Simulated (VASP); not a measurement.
VASP runs on a layered form of AgI (I–Ag–Ag–I layers, space group P6_3mc; not the wurtzite phase, which has the same space group) share one base input (PBE GGA, plane waves, VASP's PBE PAW potentials (set 64)) and change the settings named in each case.

### KPOINTS
```
Automatic mesh
0
Gamma
4 4 1
```

### INCAR
```
# general
SYSTEM  = AgI
PREC    = Accurate
ENCUT   = 300
LREAL   = F
LASPH   = T

# electronic loop
EDIFF   = 1E-6
NELM    = 100
ALGO    = Normal
LMAXMIX = 4

# smearing
ISMEAR  = 0
SIGMA   = 0.01

# functional
GGA     = PE

# ions
ISIF    = 2

# output
LWAVE   = F
LCHARG  = F
```

**POSCAR**
```
AgI
4.4269690
  1.0000000000   0.0000000000   0.0000000000
 -0.5000001129   0.8660254906   0.0000000000
  0.0000000000   0.0000000000   3.3869114512
Ag I
4 4
Direct
  0.0000000000   0.0000000000   0.3234700000
  0.0000000000   0.0000000000   0.8234700000
  0.6666670000   0.3333330000   0.4264700000
  0.3333330000   0.6666670000   0.9264700000
  0.0000000000   0.0000000000   0.0116400000
  0.0000000000   0.0000000000   0.5116400000
  0.6666670000   0.3333330000   0.2384200000
  0.3333330000   0.6666670000   0.7384200000
```

POTCAR, in this order: Ag I (PBE.64 set). Program: vasp_std.

| change | E(σ→0) (eV/atom) | pressure (GPa) |
|---|---|---|
| base run | -2.3533 | 2.85 |
| GGA = PS | -2.7311 | ___ |
| GGA_COMPAT = .FALSE., LNONCOLLINEAR = .TRUE., LSORBIT = .TRUE., MAGMOM = 0.0 0.0 0.0 0.0 0.0 0.0 0.0 0.0 0.0 0.0 0.0 0.0 0.0 0.0 0.0 0.0 0.0 0.0 0.0 0.0 0.0 0.0 0.0 0.0, program vasp_ncl | -2.4324 | ___ |
| KPOINTS 1×1×1 Γ-centred mesh | -0.3641 | 20.10 |

Problem. Complete the blanks.

Solution. 
- GGA_COMPAT = .FALSE., LNONCOLLINEAR = .TRUE., LSORBIT = .TRUE., MAGMOM = 0.0 0.0 0.0 0.0 0.0 0.0 0.0 0.0 0.0 0.0 0.0 0.0 0.0 0.0 0.0 0.0 0.0 0.0 0.0 0.0 0.0 0.0 0.0 0.0, program vasp_ncl, pressure (GPa): 2.88
- GGA = PS, pressure (GPa): -0.03

Energies of different potentials or functionals have different zeros.  Unless said otherwise, spin-orbit coupling is left out, though it shifts the bands of the heavy elements here. At 300 eV the pressure can carry a Pulay error.

Left out are runs that ran out of time, are held back, or changed the cell or the kind of run, fixed moments of cells without a moment, rows past the twelfth, gaps on odd meshes, pressures of charged cells and columns that move by less than the noise.

The structure comes from a computed database's AgI entry; how it stands against other phases isn't given here. The cell was not relaxed at this level, its lattice was scaled by up to 2.5 %.
